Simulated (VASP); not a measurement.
# SnS monolayer and its bilayer, part 4 of 6

What are the lattice, gap and band positions of SnS monolayer, and what does a second sheet change?

VASP 6.6.1, plane waves and PAW; the level of theory is named at each step.

So far, least gap on mesh and path (eV): step 4 (vacuum level and density of states, optB86b-vdW) 1.38; step 7 (with spin-orbit coupling, optB86b-vdW, spin-orbit coupling) 1.37.

## Step 8: A rigid stacking

This step: optB86b-vdW; plane waves and PAW (Sn, S) (VASP 6.6.1).

System of this step: bilayer of SnS monolayer. The cell holds 8 atoms: 4 Sn and 4 S. Its edges and angles: a = 4.142 Å, b = 4.056 Å, c = 25.998 Å, α = 90.0°, β = 90.0°, γ = 90.0°. upper sheet same orientation, shifted by (0.00, 0.00). Vacuum lies along c.

Two rigid sheets are set at a typed distance in several high-symmetry stackings, to find where to start. The upper sheet is shifted or turned in the plane and never flipped over.

File INCAR:

```
SYSTEM = SnS
PREC = Normal
ENCUT = 350
EDIFF = 1E-05
NELM = 120
ISMEAR = 0
SIGMA = 0.03
LREAL = .FALSE.
ALGO = Fast
GGA = MK
AGGAC = 0
LUSE_VDW = .TRUE.
PARAM1 = 0.1234
PARAM2 = 1
LASPH = .TRUE.
NBANDS = 28
LORBIT = 11
LWAVE = .FALSE.
LCHARG = .FALSE.
KPAR = 4
IDIPOL = 3
LDIPOL = .TRUE.
DIPOL = 0.5 0.5 0.5
```

File POSCAR:

```
SnS
1.0
    4.1421318310      0.0000000000      0.0000000000
    0.0000000000      4.0561850646      0.0000000000
    0.0000000000      0.0000000000     25.9979052088
Sn S
4 4
Direct
    0.0869687100      0.0000000000      0.4403798100
    0.5869687100      0.5000000000      0.3269494200
    0.0869687100      0.0000000000      0.6730505800
    0.5869687100      0.5000000000      0.5596201900
    0.5330312900      0.5000000000      0.4258847000
    0.0330312900      0.0000000000      0.3414445300
    0.5330312900      0.5000000000      0.6585554700
    0.0330312900      0.0000000000      0.5741153000
```

File KPOINTS:

```
Automatic mesh
0
Gamma
7 8 1
0 0 0
```

The projector-augmented-wave data sets are Sn and S (PBE family, release 64).

Started as:

```console
mpirun -np 4 vasp_std
```

Output:

```text
[banner, memory and clock lines left out]
running    4 mpi-ranks, on    1 nodes
 distrk:  each k-point on    1 cores,    4 groups
 distr:  one band on    1 cores,    1 groups

 POSCAR found type information on POSCAR SnS
 POSCAR found :  2 types and       8 ions
 [... a notice as in an earlier step ...]

 [... a notice as in an earlier step ...]

 LDA part: xc-table for (Slater+PW92), standard interpolation
 POSCAR, INCAR and KPOINTS ok, starting setup
 FFT: planning ... GRIDC
 FFT: planning ... GRID_SOFT
 FFT: planning ... GRID
 WAVECAR not read
 entering main loop
       N       E                     dE             d eps       ncg     rms          rms(c)
DAV:   1     0.247658658951E+03    0.24766E+03   -0.11030E+04  1120   0.783E+02
DAV:   2     0.163346596610E+02   -0.23132E+03   -0.22411E+03  1612   0.165E+02
DAV:   3    -0.190241692869E+02   -0.35359E+02   -0.34886E+02  1312   0.696E+01
DAV:   4    -0.208075817065E+02   -0.17834E+01   -0.17759E+01  1616   0.175E+01
DAV:   5    -0.208514672464E+02   -0.43886E-01   -0.43855E-01  1508   0.283E+00    0.113E+01
RMM:   6    -0.192438707262E+02    0.16076E+01   -0.34594E+00  1146   0.586E+00    0.728E+00
RMM:   7    -0.193283093147E+02   -0.84439E-01   -0.23895E+00  1235   0.454E+00    0.285E+00
RMM:   8    -0.192650270347E+02    0.63282E-01   -0.63424E-01  1181   0.291E+00    0.727E-01
RMM:   9    -0.192427615820E+02    0.22265E-01   -0.65672E-02  1377   0.106E+00    0.140E-01
RMM:  10    -0.192437855704E+02   -0.10240E-02   -0.24758E-02  1651   0.456E-01    0.154E-01
RMM:  11    -0.192414799386E+02    0.23056E-02   -0.84813E-03  1395   0.315E-01    0.861E-02
RMM:  12    -0.192408039334E+02    0.67601E-03   -0.13298E-03  1445   0.137E-01    0.489E-02
RMM:  13    -0.192401076017E+02    0.69633E-03   -0.10294E-03  1466   0.102E-01    0.458E-02
RMM:  14    -0.192400283523E+02    0.79249E-04   -0.26208E-04  1407   0.476E-02    0.254E-02
RMM:  15    -0.192399273747E+02    0.10098E-03   -0.10254E-04  1215   0.482E-02    0.686E-03
RMM:  16    -0.192399200231E+02    0.73516E-05   -0.49448E-05  1150   0.230E-02
   1 F= -.19239920E+02 E0= -.19239920E+02  d E =-.207350E-14
```

The job ended after 76 s (4 MPI ranks of AMD EPYC 7R43, shared host; peak memory 2.1 GiB; 5 min of CPU time).

Parts of OUTCAR (step 8):

```text
   k-points           NKPTS =     20   k-points in BZ     NKDIM =     20   number of bands    NBANDS=     28

   ENCUT  =  350.0 eV  25.72 Ry    5.07 a.u.   6.32  6.19 39.66*2*pi/ulx,y,z

   NELECT =      40.0000    total number of electrons

 E-fermi :  -0.3112

 k-point     1 :       0.0000    0.0000    0.0000
  band No.  band energies     occupation
    ...
     16      -2.4990      2.00000
     17      -2.4355      2.00000
     18      -2.4335      2.00000
     19      -1.1373      2.00000
     20      -0.4634      2.00000
     21       0.3495      0.00000
     22       1.6383      0.00000
     23       2.8275      0.00000
     24       2.8555      0.00000
     25       3.0853      0.00000
    ...

Total vdW correction in eV:     11.5812157

  Total        0.1939234      0.0768479      1.2558578      0.0000000      0.0000000      0.0000000
  in kB        0.7113130      0.2818790      4.6064995      0.0000000      0.0000000      0.0000000
  external PRESSURE =       1.8665638 kB  Pullay stress =       0.0000000 kB

 POSITION                                       TOTAL-FORCE (eV/Angst)
 -----------------------------------------------------------------------------------
      0.36024      0.00000     11.44895        -0.035891      0.000000      0.041766
      2.43130      2.02809      8.50000         0.012003      0.000000     -0.085007
      0.36024      0.00000     17.49791         0.012003      0.000000      0.085007
      2.43130      2.02809     14.54895        -0.035891      0.000000     -0.041766
      2.20789      2.02809     11.07211         0.028531      0.000000      0.069733
      0.13682      0.00000      8.87684        -0.004644      0.000000     -0.113723
      2.20789      2.02809     17.12106        -0.004644      0.000000      0.113723
      0.13682      0.00000     14.92580         0.028531      0.000000     -0.069733
 -----------------------------------------------------------------------------------
    total drift:                                0.004885      0.000000     -0.000003

  FREE ENERGIE OF THE ION-ELECTRON SYSTEM (eV)
  ---------------------------------------------------
  free  energy   TOTEN  =       -19.2399200231 eV

  energy  without entropy=      -19.2399200231  energy(sigma->0) =      -19.23992002

Total vdW correction in eV:     11.5816348

 vacuum level on the upper side and lower side of the slab         3.148         3.148

[... 4 parts as in an earlier step ...]

[... 12 further parts left out ...]
```

This step gave:

| Property | Result |
| --- | --- |
| electronic cycles | 16 |
| electrons | 40 |
| free energy (TOTEN) | -19.24 eV |
| Fermi energy | -0.3112 eV |
| gap on the k-mesh | 0.8129 eV |
| least direct gap on the k-mesh | 0.8129 eV |

Force by atom:

```tsv
atom	x (eV/Å)	y (eV/Å)	z (eV/Å)	size
Sn1	-0.036	0.000	0.042	0.055
Sn2	0.012	0.000	-0.085	0.086
Sn3	0.012	0.000	0.085	0.086
Sn4	-0.036	0.000	-0.042	0.055
S5	0.029	0.000	0.070	0.075
S6	-0.005	0.000	-0.114	0.114
S7	-0.005	0.000	0.114	0.114
S8	0.029	0.000	-0.070	0.075
```

Energy at zero smearing: -19.23992 eV.

## Step 9: A rigid stacking

INCAR is that of step 8.

File POSCAR:

```
SnS
1.0
    4.1421318310      0.0000000000      0.0000000000
    0.0000000000      4.0561850646      0.0000000000
    0.0000000000      0.0000000000     25.9979052088
Sn S
4 4
Direct
    0.0869687100      0.0000000000      0.4403798100
    0.5869687100      0.5000000000      0.3269494200
    0.5869687100      0.0000000000      0.6730505800
    0.0869687100      0.5000000000      0.5596201900
    0.5330312900      0.5000000000      0.4258847000
    0.0330312900      0.0000000000      0.3414445300
    0.0330312900      0.5000000000      0.6585554700
    0.5330312900      0.0000000000      0.5741153000
```

KPOINTS is that of step 8.

Started as:

```console
mpirun -np 4 vasp_std
```

Output:

```text
[... set-up lines as in an earlier step ...]
 entering main loop
       N       E                     dE             d eps       ncg     rms          rms(c)
DAV:   1     0.247104387872E+03    0.24710E+03   -0.11035E+04  1120   0.783E+02
DAV:   2     0.152951274591E+02   -0.23181E+03   -0.22487E+03  1632   0.165E+02
DAV:   3    -0.192285932547E+02   -0.34524E+02   -0.34050E+02  1324   0.688E+01
DAV:   4    -0.209050614302E+02   -0.16765E+01   -0.16686E+01  1584   0.170E+01
[...]
RMM:  16    -0.193597415741E+02   -0.42268E-04   -0.52095E-05  1163   0.223E-02    0.870E-03
RMM:  17    -0.193598037992E+02   -0.62225E-04   -0.67960E-05  1197   0.202E-02    0.348E-03
RMM:  18    -0.193598120826E+02   -0.82833E-05   -0.11265E-05  1031   0.101E-02
   1 F= -.19359812E+02 E0= -.19359812E+02  d E =-.438048E-13
```

The job ended after 88 s (4 MPI ranks; peak memory 2.1 GiB; 5.8 min of CPU time).

Parts of OUTCAR (step 9):

```text
  Total       -0.1543740     -0.0898009     -0.1712016      0.0000000      0.0000000      0.0000000
  in kB       -0.5662452     -0.3293905     -0.6279691      0.0000000      0.0000000      0.0000000
  external PRESSURE =      -0.5078683 kB  Pullay stress =       0.0000000 kB

 POSITION                                       TOTAL-FORCE (eV/Angst)
 -----------------------------------------------------------------------------------
      0.36024      0.00000     11.44895        -0.031174      0.000000      0.163981
      2.43130      2.02809      8.50000        -0.005878      0.000000     -0.027024
      2.43130      0.00000     17.49791        -0.005878      0.000000      0.027024
      0.36024      2.02809     14.54895        -0.031174      0.000000     -0.163981
      2.20789      2.02809     11.07211         0.039773      0.000000      0.149178
      0.13682      0.00000      8.87684        -0.002720      0.000000     -0.082998
      0.13682      2.02809     17.12106        -0.002720      0.000000      0.082998
      2.20789      0.00000     14.92580         0.039773      0.000000     -0.149178
 -----------------------------------------------------------------------------------
    total drift:                                0.004951      0.000000     -0.000005

  FREE ENERGIE OF THE ION-ELECTRON SYSTEM (eV)
  ---------------------------------------------------
  free  energy   TOTEN  =       -19.3598120826 eV

  energy  without entropy=      -19.3598120826  energy(sigma->0) =      -19.35981208

[... 2 parts as in an earlier step ...]

[... 1 further part left out ...]
[key lines of the parts left out:]
E-fermi :  -0.3694
```

Energy at zero smearing: -19.35981 eV.

## Step 10: A rigid stacking

INCAR is that of step 9.

File POSCAR:

```
SnS
1.0
    4.1421318310      0.0000000000      0.0000000000
    0.0000000000      4.0561850646      0.0000000000
    0.0000000000      0.0000000000     25.9979052088
Sn S
4 4
Direct
    0.0869687100      0.0000000000      0.4403798100
    0.5869687100      0.5000000000      0.3269494200
    0.0869687100      0.5000000000      0.6730505800
    0.5869687100      0.0000000000      0.5596201900
    0.5330312900      0.5000000000      0.4258847000
    0.0330312900      0.0000000000      0.3414445300
    0.5330312900      0.0000000000      0.6585554700
    0.0330312900      0.5000000000      0.5741153000
```

KPOINTS is that of step 9.

Started as:

```console
mpirun -np 4 vasp_std
```

Output:

```text
[... set-up lines as in an earlier step ...]
 entering main loop
       N       E                     dE             d eps       ncg     rms          rms(c)
DAV:   1     0.247766236633E+03    0.24777E+03   -0.11036E+04  1120   0.783E+02
DAV:   2     0.154952404342E+02   -0.23227E+03   -0.22523E+03  1628   0.165E+02
DAV:   3    -0.193331142908E+02   -0.34828E+02   -0.34417E+02  1324   0.688E+01
DAV:   4    -0.209170041351E+02   -0.15839E+01   -0.15769E+01  1540   0.167E+01
[...]
RMM:  16    -0.193726084011E+02   -0.36994E-04   -0.48741E-05  1160   0.216E-02    0.814E-03
RMM:  17    -0.193726699864E+02   -0.61585E-04   -0.63109E-05  1186   0.198E-02    0.349E-03
RMM:  18    -0.193726770491E+02   -0.70627E-05   -0.12081E-05  1041   0.104E-02
   1 F= -.19372677E+02 E0= -.19372677E+02  d E =-.631643E-11
```

Run time: 90 s. Hardware: 4 MPI ranks; peak memory 2 GiB.

From OUTCAR (step 10):

```text
  Total       -0.0892632     -0.2326207     -0.2261899      0.0000000      0.0000000      0.0000000
  in kB       -0.3274183     -0.8532553     -0.8296667      0.0000000      0.0000000      0.0000000
  external PRESSURE =      -0.6701134 kB  Pullay stress =       0.0000000 kB

 POSITION                                       TOTAL-FORCE (eV/Angst)
 -----------------------------------------------------------------------------------
      0.36024      0.00000     11.44895         0.014238      0.000000      0.190359
      2.43130      2.02809      8.50000        -0.006859      0.000000     -0.029969
      0.36024      2.02809     17.49791        -0.006859      0.000000      0.029969
      2.43130      0.00000     14.54895         0.014238      0.000000     -0.190359
      2.20789      2.02809     11.07211        -0.004664      0.000000      0.150066
      0.13682      0.00000      8.87684        -0.002716      0.000000     -0.083235
      2.20789      0.00000     17.12106        -0.002716      0.000000      0.083235
      0.13682      2.02809     14.92580        -0.004664      0.000000     -0.150066
 -----------------------------------------------------------------------------------
    total drift:                                0.004792      0.000000     -0.000004

  FREE ENERGIE OF THE ION-ELECTRON SYSTEM (eV)
  ---------------------------------------------------
  free  energy   TOTEN  =       -19.3726770491 eV

  energy  without entropy=      -19.3726770491  energy(sigma->0) =      -19.37267705

[... 2 parts as in an earlier step ...]

[... 1 further part left out ...]
[key lines of the parts left out:]
E-fermi :  -0.5652
```

Energy at zero smearing: -19.37268 eV.

## Step 11: A rigid stacking

INCAR is that of step 10.

File POSCAR:

```
SnS
1.0
    4.1421318310      0.0000000000      0.0000000000
    0.0000000000      4.0561850646      0.0000000000
    0.0000000000      0.0000000000     25.9979052088
Sn S
4 4
Direct
    0.0869687100      0.0000000000      0.4403798100
    0.5869687100      0.5000000000      0.3269494200
    0.5869687100      0.5000000000      0.6730505800
    0.0869687100      0.0000000000      0.5596201900
    0.5330312900      0.5000000000      0.4258847000
    0.0330312900      0.0000000000      0.3414445300
    0.0330312900      0.0000000000      0.6585554700
    0.5330312900      0.5000000000      0.5741153000
```

KPOINTS is that of step 10.

Started as:

```console
mpirun -np 4 vasp_std
```

Output:

```text
[... set-up lines as in an earlier step ...]
 entering main loop
       N       E                     dE             d eps       ncg     rms          rms(c)
DAV:   1     0.247674885007E+03    0.24767E+03   -0.11040E+04  1120   0.783E+02
DAV:   2     0.158937731308E+02   -0.23178E+03   -0.22493E+03  1620   0.165E+02
DAV:   3    -0.189452287724E+02   -0.34839E+02   -0.34122E+02  1336   0.688E+01
DAV:   4    -0.205574396811E+02   -0.16122E+01   -0.16046E+01  1540   0.167E+01
[...]
RMM:  14    -0.190045233093E+02    0.80510E-04   -0.19529E-04  1356   0.481E-02    0.172E-02
RMM:  15    -0.190044058813E+02    0.11743E-03   -0.11296E-04  1222   0.490E-02    0.688E-03
RMM:  16    -0.190044023807E+02    0.35007E-05   -0.64395E-05  1183   0.254E-02
   1 F= -.19004402E+02 E0= -.19004402E+02  d E =-.373825E-11
```

Elapsed: 79 s, on 4 MPI ranks; peak memory 2.1 GiB.

OUTCAR, selected parts (step 11):

```text
  Total       -0.4629234     -0.5034131      4.3364763      0.0000000      0.0000000      0.0000000
  in kB       -1.6980079     -1.8465244     15.9062398      0.0000000      0.0000000      0.0000000
  external PRESSURE =       4.1205692 kB  Pullay stress =       0.0000000 kB

 POSITION                                       TOTAL-FORCE (eV/Angst)
 -----------------------------------------------------------------------------------
      0.36024      0.00000     11.44895        -0.036799     -0.000000     -0.733450
      2.43130      2.02809      8.50000         0.003129      0.000000     -0.079875
      2.43130      2.02809     17.49791         0.003129      0.000000      0.079875
      0.36024      0.00000     14.54895        -0.036799     -0.000000      0.733450
      2.20789      2.02809     11.07211         0.057176     -0.000000      0.273010
      0.13682      0.00000      8.87684        -0.023506     -0.000000     -0.296028
      0.13682      0.00000     17.12106        -0.023506     -0.000000      0.296028
      2.20789      2.02809     14.92580         0.057176     -0.000000     -0.273010
 -----------------------------------------------------------------------------------
    total drift:                                0.004324      0.000000     -0.000003

  FREE ENERGIE OF THE ION-ELECTRON SYSTEM (eV)
  ---------------------------------------------------
  free  energy   TOTEN  =       -19.0044023807 eV

  energy  without entropy=      -19.0044023807  energy(sigma->0) =      -19.00440238

[... 2 parts as in an earlier step ...]

[... 1 further part left out ...]
[key lines of the parts left out:]
E-fermi :  -0.0821
```

Energy at zero smearing: -19.00440 eV.

## Step 12: A rigid stacking

INCAR is that of step 11.

File POSCAR:

```
SnS
1.0
    4.1421318310      0.0000000000      0.0000000000
    0.0000000000      4.0561850646      0.0000000000
    0.0000000000      0.0000000000     25.9979052088
Sn S
4 4
Direct
    0.0869687100      0.0000000000      0.4403798100
    0.5869687100      0.5000000000      0.3269494200
    0.9130312900      0.0000000000      0.6730505800
    0.4130312900      0.5000000000      0.5596201900
    0.5330312900      0.5000000000      0.4258847000
    0.0330312900      0.0000000000      0.3414445300
    0.4669687100      0.5000000000      0.6585554700
    0.9669687100      0.0000000000      0.5741153000
```

KPOINTS is that of step 11.

Started as:

```console
mpirun -np 4 vasp_std
```

Output:

```text
[... set-up lines as in an earlier step ...]
 entering main loop
       N       E                     dE             d eps       ncg     rms          rms(c)
DAV:   1     0.247373211773E+03    0.24737E+03   -0.11031E+04  1120   0.783E+02
DAV:   2     0.167522215938E+02   -0.23062E+03   -0.22353E+03  1604   0.166E+02
DAV:   3    -0.189849322235E+02   -0.35737E+02   -0.35226E+02  1308   0.696E+01
DAV:   4    -0.207885421515E+02   -0.18036E+01   -0.17964E+01  1548   0.176E+01
[...]
RMM:  16    -0.192289836866E+02    0.17526E-04   -0.53450E-05  1151   0.256E-02    0.657E-03
RMM:  17    -0.192290123541E+02   -0.28667E-04   -0.96276E-05  1222   0.229E-02    0.310E-03
RMM:  18    -0.192290164408E+02   -0.40867E-05   -0.12655E-05  1046   0.102E-02
   1 F= -.19229016E+02 E0= -.19229016E+02  d E =-.101520E-15
```

Elapsed: 91 s, on 4 MPI ranks; peak memory 2.1 GiB.

From OUTCAR (step 12):

```text
  Total        0.1524245      0.1393649      1.1479846      0.0000000      0.0000000     -0.3171774
  in kB        0.5590947      0.5111920      4.2108195      0.0000000      0.0000000     -1.1634098
  external PRESSURE =       1.7603687 kB  Pullay stress =       0.0000000 kB

 POSITION                                       TOTAL-FORCE (eV/Angst)
 -----------------------------------------------------------------------------------
      0.36024      0.00000     11.44895        -0.079606      0.000000      0.017457
      2.43130      2.02809      8.50000        -0.004402      0.000000     -0.069587
      3.78190      0.00000     17.49791         0.004402      0.000000      0.069587
      1.71083      2.02809     14.54895         0.079606      0.000000     -0.017457
      2.20789      2.02809     11.07211         0.110610      0.000000      0.034964
      0.13682      0.00000      8.87684         0.023183      0.000000     -0.087702
      1.93425      2.02809     17.12106        -0.023183      0.000000      0.087702
      4.00531      0.00000     14.92580        -0.110610      0.000000     -0.034964
 -----------------------------------------------------------------------------------
    total drift:                                0.000000      0.000000     -0.000000

  FREE ENERGIE OF THE ION-ELECTRON SYSTEM (eV)
  ---------------------------------------------------
  free  energy   TOTEN  =       -19.2290164408 eV

  energy  without entropy=      -19.2290164408  energy(sigma->0) =      -19.22901644

[... 2 parts as in an earlier step ...]

[... 1 further part left out ...]
[key lines of the parts left out:]
E-fermi :  -0.3484
```

Energy at zero smearing: -19.22902 eV.

(Part 4 of 6 ends here.)

[Lines on the potential files, build, host, timing and source positions are cut from VASP's logs without a mark.]

[Logs are printed without paths, hosts, clocks, repeated set-up lines and the standing remarks that a program may print on its own settings, such as how far it seeks lower states.]

[Hosts, paths, dates, database ids (printed as entryN), source tags and the programs' standing remarks are cut or masked in the printed files.]

[Runs that stopped without an error message from VASP are left out.]

[In band tables of VASP the shares of atoms and orbitals are scaled to a sum of 1 inside the atoms' spheres.]
